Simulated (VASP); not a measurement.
# CsGeBr3 (R-3m) in VASP: a series of runs

The runs below take CsGeBr3 through single point, relaxation of cell and atoms, with PBEsol.

All numbers are computed with VASP 6.6.1; they aren't measurements. Logs are shortened: lines on timing, memory, paths and dates and some standing lists are left out, and cuts for length are marked.

## (1) The cell of the first run

The typed cell holds 5 atoms: a = 5.475 Å, b = 5.475 Å, c = 5.475 Å, α = 89.97°, β = 89.97°, γ = 89.97°.

## (2) Single point, PBEsol

The input, INCAR:

```
SYSTEM = CsGeBr3
PREC = Accurate ; ENCUT = 520
EDIFF = 1E-6 ; ISMEAR = 0
SIGMA = 0.02 ; LREAL = .False.
LASPH = .True. ; NELM = 100
ALGO = Normal ; ISIF = 2
LWAVE = .False. ; LCHARG = .False.
GGA = PS ; NBANDS = 30
```

The input, KPOINTS:

```
Automatic mesh
0
Gamma
  6 6 6
  0 0 0
```

The input, POSCAR:

```
CsGeBr3
1.0
    3.8705347544      2.2346542824      3.1626250038
   -3.8705347544      2.2346542824      3.1626250038
    0.0000000000     -4.4693085647      3.1626250038
Cs Ge Br
1 1 3
Direct
    0.0013040400      0.0013040400      0.0013040400
    0.5013040400      0.5013040400      0.5013040400
    0.0013040400      0.5013040400      0.5013040400
    0.5013040400      0.5013040400      0.0013040400
    0.5013040400      0.0013040400      0.5013040400
```

Potentials or basis: VASP PAW PBE potentials, release 64 (Cs_sv, Ge_d, Br).

Command:

```sh
$ cat potpaw_PBE.64/Cs_sv/POTCAR potpaw_PBE.64/Ge_d/POTCAR potpaw_PBE.64/Br/POTCAR > POTCAR
$ mpirun -np 1 vasp_std > vasp.out
```

OUTCAR:

```text
SYSTEM = CsGeBr3
   PREC = Accurate
   ENCUT = 520
   EDIFF = 1E-6
   ISMEAR = 0
   LREAL = .False.
   LASPH = .True.
   NELM = 100
   ISIF = 2
   GGA = PS

 ion  position               nearest neighbor table
   1  0.001  0.001  0.001-
   2  0.501  0.501  0.501-   4 2.74   4 2.74   5 2.74   3 2.74   5 2.74   3 2.74
   3  0.001  0.501  0.501-   2 2.74   2 2.74
   4  0.501  0.501  0.001-   2 2.74   2 2.74
   5  0.501  0.001  0.501-   2 2.74   2 2.74

  LATTYP: Found a trigonal (rhomboedric) cell.
 ALAT       =     5.4751178948
 COS(alpha) =     0.0004949606

  Lattice vectors:

 A1 = (   3.8705347544,   2.2346542824,   3.1626250038)
 A2 = (  -3.8705347544,   2.2346542824,   3.1626250038)
 A3 = (   0.0000000000,  -4.4693085647,   3.1626250038)

Analysis of symmetry for initial positions (statically):
=====================================================================
 Subroutine PRICEL returns:
 Original cell was already a primitive cell.

 Routine SETGRP: Setting up the symmetry group for a
 trigonal (rhombohedral) supercell.

 Subroutine GETGRP returns: Found 12 space group operations
 (whereof  6 operations were pure point group operations)
 out of a pool of 12 trial point group operations.

The static configuration has the point symmetry C_3v.
 The point group associated with its full space group is D_3d.

Analysis of symmetry for dynamics (positions and initial velocities):
=====================================================================
 Subroutine PRICEL returns:
 Original cell was already a primitive cell.

 Routine SETGRP: Setting up the symmetry group for a
 trigonal (rhombohedral) supercell.

 Subroutine GETGRP returns: Found 12 space group operations
 (whereof  6 operations were pure point group operations)
 out of a pool of 12 trial point group operations.

The dynamic configuration has the point symmetry C_3v.
 The point group associated with its full space group is D_3d.

 Subroutine INISYM returns: Found 12 space group operations
 (whereof  6 operations are pure point group operations),
 and found     1 'primitive' translations

----------------------------------------------------------------------------------------

                                     Primitive cell

  volume of cell :     164.1271

  direct lattice vectors                    reciprocal lattice vectors
     3.870534754  2.234654282  3.162625004     0.129181116  0.074582752  0.105397678
    -3.870534754  2.234654282  3.162625004    -0.129181116  0.074582752  0.105397678
     0.000000000 -4.469308565  3.162625004     0.000000000 -0.149165504  0.105397678

  length of vectors
     5.475117895  5.475117895  5.475117895     0.182644514  0.182644514  0.182644514

  position of ions in fractional coordinates (direct lattice)
     0.001304040  0.001304040  0.001304040
     0.501304040  0.501304040  0.501304040
     0.001304040  0.501304040  0.501304040
     0.501304040  0.501304040  0.001304040
     0.501304040  0.001304040  0.501304040

  ion indices of the primitive-cell ions
   primitive index   ion index
                 1           1
                 2           2
                 3           3
                 4           4
                 5           5

----------------------------------------------------------------------------------------

 KPOINTS: Automatic mesh

Automatic generation of k-mesh.
 Grid dimensions read from file:
 generate k-points for:    6    6    6

 Generating k-lattice:

  Cartesian coordinates                     Fractional coordinates (reciprocal lattice)
     0.021530186  0.012430459  0.017566280     0.166666667 -0.000000000 -0.000000000
    -0.021530186  0.012430459  0.017566280    -0.000000000  0.166666667 -0.000000000
     0.000000000 -0.024860917  0.017566280     0.000000000  0.000000000  0.166666667

  Length of vectors
     0.030440752  0.030440752  0.030440752

  Shift w.r.t. Gamma in fractional coordinates (k-lattice)
     0.000000000  0.000000000  0.000000000

 Subroutine IBZKPT returns following result:
 ===========================================

 Found     32 irreducible k-points:

 Following reciprocal coordinates:
            Coordinates               Weight
  0.000000  0.000000  0.000000      1.000000
  0.166667 -0.000000  0.000000      6.000000
  0.333333 -0.000000  0.000000      6.000000
  0.500000  0.000000  0.000000      3.000000
  0.166667  0.166667  0.000000      6.000000
  0.333333  0.166667  0.000000     12.000000
[... 16 lines left out ...]
  0.500000  0.500000  0.166667      6.000000
 -0.333333  0.500000  0.166667     12.000000
 [... further k-points ...]
   k-points           NKPTS =     32   k-points in BZ     NKDIM =     32   number of bands    NBANDS=     30
   number of dos      NEDOS =    301   number of ions     NIONS =      5
   total plane-waves  NPLWV =  74088
   dimension x,y,z NGX =    42 NGY =   42 NGZ =   42
   dimension x,y,z NGXF=    84 NGYF=   84 NGZF=   84
   ions per type =               1   1   3
   NGX,Y,Z   is equivalent  to a cutoff of  12.75, 12.75, 12.75 a.u.
   NGXF,Y,Z  is equivalent  to a cutoff of  25.51, 25.51, 25.51 a.u.
 SYSTEM =  CsGeBr3
   PREC   = accura    normal or accurate (medium, high low for compatibility)
   ISTART =      0    job   : 0-new  1-cont  2-samecut
   ICHARG =      2    charge: 1-file 2-atom 10-const
   ISPIN  =      1    spin polarized calculation?
   LNONCOLLINEAR =      F non collinear calculations
   LSORBIT =      F    spin-orbit coupling
   LASPH  =      T    aspherical Exc in radial PAW
   ENCUT  =  520.0 eV  38.22 Ry    6.18 a.u.  10.18 10.18 10.18*2*pi/ulx,y,z
   NELM   =    100;   NELMIN=  2; NELMDL= -5     # of ELM steps
   EDIFF  = 0.1E-05   stopping-criterion for ELM
   LREAL  =      F    real-space projection
   EDIFFG = 0.1E-04   stopping-criterion for IOM
   NSW    =      0    number of steps for IOM
   IBRION =     -1    ionic relax: 0-MD 1-quasi-New 2-CG
   NFREE  =      0    steps in history (QN), initial steepest desc. (CG)
   ISIF   =      2    stress and relaxation
   ISYM   =      2    0-nonsym 1-usesym 2-fastsym
   POTIM  = 0.5000    time-step for ionic-motion
   TEBEG  =    0.0;   TEEND  =   0.0 temperature during run
   PSTRESS=    0.0 pullay stress
   NELECT =      44.0000    total number of electrons
   NUPDOWN=      -1.0000    fix difference up-down
   EMIN   =  10.00;   EMAX   =-10.00  energy-range for DOS
   EFERMI =   0.00;   METHOD = LEGACY
   ISMEAR =     0;   SIGMA  =   0.02  broadening in eV -4-tet -1-fermi 0-gaus
   EFERMI_NEDOS =   21; number of points for ismear=-14 and -15
   IALGO  =     38    algorithm
   IMIX   =      4    mixing-type and parameters
     AMIX     =   0.40;   BMIX     =  1.00
     AMIX_MAG =   1.60;   BMIX_MAG =  1.00
  volume/ion in A,a.u.               =      32.83       221.52
  Fermi-wavevector in a.u.,A,eV,Ry     =   1.055599  1.994793 15.160825  1.114289
  Thomas-Fermi vector in A             =   2.190803
   LORBIT       =      0    0 simple, 1 ext, 2 COOP (PROOUT), +10 PAW based schemes
   GGA     = PS    functional components
   LHFCALC =     F    Hartree Fock is set to
   AEXX    =    0.0000 exact exchange contribution
   IVDW    =     0    specifies the selected vdW correction
   LEPSILON=     F    determine dielectric tensor
   LRPA    =     F    only Hartree local field effects (RPA)
 non-spin polarized calculation
 Gauss-broadening in eV      SIGMA  =   0.02
  energy-cutoff  :      520.00
  volume of cell :      164.13
 maximum number of plane-waves:      4468
 NGX is ok and might be reduce to    42
   NGX = 21   NGY = 21   NGZ = 21

 number of electron      44.0000022 magnetization

 Free energy of the ion-electron system (eV)
  ---------------------------------------------------
  ext. energy  EPLUGINS =         0.00000000
  ---------------------------------------------------
  free energy    TOTEN  =       -17.01815391 eV

  energy without entropy =      -17.01815391  energy(sigma->0) =      -17.01815391

 E-fermi :   2.3921     XC(G=0):  -8.5838

 val. band max:        2.2694053708   @ k =   0.5000   0.5000   0.5000
 cond. band min:       2.6084663984   @ k =   0.5000   0.5000   0.5000
 fundamental gap:      0.3390610275
 Fermi energy:         2.3921128206

 k-point     1 :       0.0000    0.0000    0.0000
  band No.  band energies     occupation
      1     -23.1322      2.00000
      2     -23.1322      2.00000
      3     -23.1184      2.00000
      4     -23.1184      2.00000
      5     -23.1184      2.00000
      6     -19.3152      2.00000
[... 22 lines left out ...]
     29       7.6438      0.00000
     30       7.6473      0.00000

 k-point     2 :       0.1667   -0.0000    0.0000
  band No.  band energies     occupation
      1     -23.1322      2.00000
      2     -23.1318      2.00000
      3     -23.1184      2.00000
      4     -23.1184      2.00000
      5     -23.1184      2.00000
      6     -19.3141      2.00000
[... 22 lines left out ...]
     29       6.6244      0.00000
     30       7.6010      0.00000

 k-point     3 :       0.3333   -0.0000    0.0000
  band No.  band energies     occupation
      1     -23.1322      2.00000
      2     -23.1311      2.00000
      3     -23.1185      2.00000
      4     -23.1185      2.00000
      5     -23.1184      2.00000
      6     -19.3119      2.00000
[... 22 lines left out ...]
     29       7.1506      0.00000
     30       7.8584      0.00000

 k-point     4 :       0.5000    0.0000    0.0000
  band No.  band energies     occupation
      1     -23.1322      2.00000
      2     -23.1307      2.00000
      3     -23.1185      2.00000
      4     -23.1185      2.00000
      5     -23.1184      2.00000
      6     -19.3108      2.00000
[... 616 lines left out ...]
     29       7.6261      0.00000
     30       8.0314      0.00000

 k-point    23 :       0.5000    0.5000    0.1667
  band No.  band energies     occupation
      1     -23.1311      2.00000
      2     -23.1300      2.00000
      3     -23.1186      2.00000
      4     -23.1185      2.00000
      5     -23.1185      2.00000
      6     -19.3066      2.00000
[... 22 lines left out ...]
     29       7.7055      0.00000
     30       7.9487      0.00000

 k-point    24 :      -0.3333    0.5000    0.1667
  band No.  band energies     occupation
      1     -23.1312      2.00000
      2     -23.1302      2.00000
      3     -23.1186      2.00000
      4     -23.1185      2.00000
      5     -23.1185      2.00000
      6     -19.3074      2.00000
[... 22 lines left out ...]
     29       7.7970      0.00000
     30       8.0783      0.00000

 [... further k-points ...]
[... 5 lines left out ...]
  --------------------------------------------------------------------------------------
  -------------------------------------------------------------------------------------
  Total        0.0188282      0.0188282      0.0025157      0.0000000      0.0000000      0.0000000
  in kB        0.1837971      0.1837971      0.0245581      0.0000000      0.0000000      0.0000000
  external PRESSURE =       0.1307174 kB  Pullay stress =       0.0000000 kB

 VOLUME and BASIS-vectors are now :
 -----------------------------------------------------------------------------
  energy-cutoff  :      520.00
  volume of cell :      164.13
      direct lattice vectors                 reciprocal lattice vectors
     3.870534754  2.234654282  3.162625004     0.129181116  0.074582752  0.105397678
    -3.870534754  2.234654282  3.162625004    -0.129181116  0.074582752  0.105397678
     0.000000000 -4.469308565  3.162625004     0.000000000 -0.149165504  0.105397678

 POSITION                                       TOTAL-FORCE (eV/Angst)
 -----------------------------------------------------------------------------------
      0.00000      0.00000      0.01237         0.000000      0.000000     -0.000000
      0.00000      0.00000      4.75631         0.000000      0.000000      0.000000
     -1.93527     -1.11733      3.17500        -0.000000     -0.000000     -0.000000
      0.00000      2.23465      3.17500         0.000000     -0.000000     -0.000000
      1.93527     -1.11733      3.17500         0.000000      0.000000     -0.000000
 -----------------------------------------------------------------------------------
    total drift:                               -0.000000     -0.000009      0.000083

  FREE ENERGIE OF THE ION-ELECTRON SYSTEM (eV)
  ---------------------------------------------------
  free  energy   TOTEN  =       -17.0181539084 eV

  energy  without entropy=      -17.0181539084  energy(sigma->0) =      -17.01815391
```

Run time: 74 s. Hardware: 1 thread of Intel Xeon 6975P-C (Granite Rapids), shared host; peak memory 0.35 GiB.

What came out:

```
Free energy            : -17.0182 eV
Pressure               : 0.0 GPa
Band gap on the k mesh : 0.34 eV
```

Caveat: semilocal functionals underestimate gaps, and a narrow one can read as zero; the PAW data sets were made with another functional, which shifts forces and pressure a little; spin-orbit coupling is left out, which moves the levels of the heavy elements. A k mesh can miss the band edges.

[end of part 1 of 2]
